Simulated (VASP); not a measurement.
Output of a VASP run:

File OSZICAR:
```
       N       E                     dE             d eps       ncg     rms          rms(c)
DAV:   1     0.731311634461E+03    0.73131E+03   -0.27939E+04  1416   0.249E+03
DAV:   2     0.977832490684E+02   -0.63353E+03   -0.61160E+03  1168   0.738E+02
DAV:   3    -0.262514815831E+02   -0.12403E+03   -0.11993E+03  1376   0.183E+02
DAV:   4    -0.339738077141E+02   -0.77223E+01   -0.76508E+01  1368   0.529E+01
DAV:   5    -0.341872258488E+02   -0.21342E+00   -0.21321E+00  1328   0.859E+00    0.668E+00
DAV:   6    -0.337960201702E+02    0.39121E+00   -0.82418E-01  1616   0.444E+00    0.420E+00
DAV:   7    -0.337853192191E+02    0.10701E-01   -0.29705E-01  1392   0.189E+00    0.122E+00
DAV:   8    -0.337841491577E+02    0.11701E-02   -0.27959E-02  1536   0.117E+00    0.219E-01
DAV:   9    -0.337846854162E+02   -0.53626E-03   -0.42375E-03  1320   0.454E-01    0.828E-02
DAV:  10    -0.337847912486E+02   -0.10583E-03   -0.47538E-04  1392   0.959E-02    0.356E-02
DAV:  11    -0.337848348201E+02   -0.43571E-04   -0.78927E-05  1512   0.658E-02    0.122E-02
DAV:  12    -0.337848341831E+02    0.63691E-06   -0.12007E-05  1200   0.190E-02    0.409E-03
DAV:  13    -0.337848349359E+02   -0.75274E-06   -0.25928E-06   960   0.811E-03
   1 F= -.33784835E+02 E0= -.33784835E+02  d E =-.949658E-63
```

### OUTCAR
```
------------------------ aborting loop because EDIFF is reached ----------------------------------------
  FORCE on cell =-STRESS in cart. coord.  units (eV):
  Direction    XX          YY          ZZ          XY          YZ          ZX
  --------------------------------------------------------------------------------------
  Total       -0.1529076      0.8213304     -0.9023110      0.0000000     -0.0000000      0.0000000
  in kB       -1.2062228      6.4791243     -7.1179455      0.0000000     -0.0000000      0.0000000
  external PRESSURE =      -0.6150147 kB  Pullay stress =       0.0000000 kB
  volume of cell :      203.10
      direct lattice vectors                 reciprocal lattice vectors
    11.335948000  0.000000000  0.000000000     0.088214942  0.000000000  0.000000000
     0.000000000  3.814079000  0.000000000     0.000000000  0.262186494  0.000000000
     0.000000000  0.000000000  4.697477000     0.000000000  0.000000000  0.212880233
  FREE ENERGIE OF THE ION-ELECTRON SYSTEM (eV)
  ---------------------------------------------------
  free  energy   TOTEN  =       -33.7848349359 eV

  energy  without entropy=      -33.7848349359  energy(sigma->0) =      -33.78483494
```
(Selected blocks of OUTCAR.)

### POSCAR
```
GeSe
1
   11.3359480000     0.0000000000     0.0000000000
    0.0000000000     3.8140790000     0.0000000000
    0.0000000000     0.0000000000     4.6974770000
Ge Se
4 4
Direct
  0.1291000000   0.2500000000   0.1190000000
  0.8709000000   0.7500000000   0.8810000000
  0.3709000000   0.7500000000   0.6190000000
  0.6291000000   0.2500000000   0.3810000000
  0.8492800000   0.2500000000   0.5154700000
  0.1507200000   0.7500000000   0.4845300000
  0.6507200000   0.7500000000   0.0154700000
  0.3492800000   0.2500000000   0.9845300000
```

Task: Reconstruct the remaining input files.

Result: One answer among several that fit: the input of the run itself, PBE GGA, plane waves, VASP's PBE PAW potentials (set 64).

**INCAR**
```
SYSTEM = GeSe
PREC = Accurate; ENCUT = 300; LREAL = .FALSE.
LASPH = .TRUE.
EDIFF = 1E-6; NELM = 100; ALGO = Normal
LMAXMIX = 4
ISMEAR = 0; SIGMA = 0.01
GGA = PE
ISIF = 2
LWAVE = .FALSE.; LCHARG = .FALSE.
```

KPOINTS:
```
Automatic mesh
0
Gamma
2 4 3
0 0 0
```

POTCAR, in this order: Ge_d Se (PBE.64 set). Program: vasp_std.

At this cut-off the stress carries a Pulay error, which pulls relaxed volumes low.

The structure comes from a computed database's GeSe entry; how it stands against other phases isn't given here. The cell was not relaxed at this level. The k-mesh is coarse (spacing up to 0.45 per Å, 2π included), so the numbers may not be converged in it.
